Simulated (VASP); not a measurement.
A convergence study with VASP on Co (hcp): a few settings are varied, all else stays as given below, so the limit is that of these other settings. The cell's lengths are 1 % over those of the tabulated start and one atom is moved, so it is off equilibrium.

```yaml
crystal:
  lattice:
    - [1.26755, -2.19546, 0.00000]
    - [1.26755, 2.19546, 0.00000]
    - [0.00000, 0.00000, 4.11070]
  atoms:
    - { symbol: Co, position: [0.33333, 0.66667, 0.25000], spin: 1.8 }
    - { symbol: Co, position: [0.69057, 0.35724, 0.75000], spin: 1.8 }
```

These are PBEsol GGA, VASP's PBE PAW potentials (set 64) (plane waves; VASP) values and carry that method's errors. The last row used: LREAL = Auto, 600 eV cut-off, 14×14×8 Γ-centred mesh, first-order Methfessel-Paxton smearing of 0.10 eV, potentials Co.

| setting | E (eV/atom) | pressure (GPa) | largest force (eV/Å) | total moment (μB per two-atom cell) | plane waves |
|---|---|---|---|---|---|
| ENCUT = 300, LREAL = .FALSE., PREC = Normal | -7.6687 | -19.33 | 0.097 | 3.330 | 287 |
| ENCUT = 400, LREAL = .FALSE., PREC = Normal | -7.6590 | -19.47 | 0.098 | 3.328 | 428 |
| ENCUT = 500, LREAL = .FALSE., PREC = Normal | -7.6574 | -18.98 | 0.099 | 3.326 | 597 |
| ENCUT = 600, LREAL = .FALSE., PREC = Normal | -7.6572 | -19.06 | 0.099 | 3.326 | 782 |
| ENCUT = 500, LREAL = .FALSE., PREC = Accurate | -7.6574 | -18.98 | 0.099 | 3.326 | 597 |
| ENCUT = 600, LREAL = .FALSE., PREC = Accurate | -7.6572 | -19.06 | 0.099 | 3.326 | 782 |
| ENCUT = 300, LREAL = Auto, PREC = Normal | (withheld) | (withheld) | (withheld) | 3.330 | 287 |
| ENCUT = 400, LREAL = Auto, PREC = Normal | -7.6594 | -19.78 | 0.095 | 3.327 | 428 |
| ENCUT = 500, LREAL = Auto, PREC = Normal | -7.6573 | -18.95 | 0.100 | 3.326 | 597 |
| ENCUT = 600, LREAL = Auto, PREC = Normal | -7.6583 | -19.00 | 0.097 | 3.326 | 782 |
| ENCUT = 300, LREAL = Auto, PREC = Accurate | -7.6689 | -19.29 | 0.099 | 3.330 | 287 |
| ENCUT = 400, LREAL = Auto, PREC = Accurate | -7.6591 | -19.44 | 0.098 | 3.328 | 428 |
| ENCUT = 500, LREAL = Auto, PREC = Accurate | -7.6572 | -18.98 | 0.099 | 3.326 | 597 |
| ENCUT = 600, LREAL = Auto, PREC = Accurate | (withheld) | -19.06 | 0.099 | 3.326 | 782 |

Problem. Fill in the missing entries.

Solution. 
- ENCUT = 300, LREAL = Auto, PREC = Normal, E (eV/atom): -7.6683
- ENCUT = 300, LREAL = Auto, PREC = Normal, pressure (GPa): -19.27
- ENCUT = 300, LREAL = Auto, PREC = Normal, largest force (eV/Å): 0.096
- ENCUT = 600, LREAL = Auto, PREC = Accurate, E (eV/atom): -7.6576

Left out are rungs that failed or repeat a setting and relaxations that didn't move; long series are thinned to 24 rows.

The compound is Co in the hcp structure. The cell was not relaxed at this level, it is distorted from the ideal structure. The spin order is the one that the start imposed; others were not tried in this run.
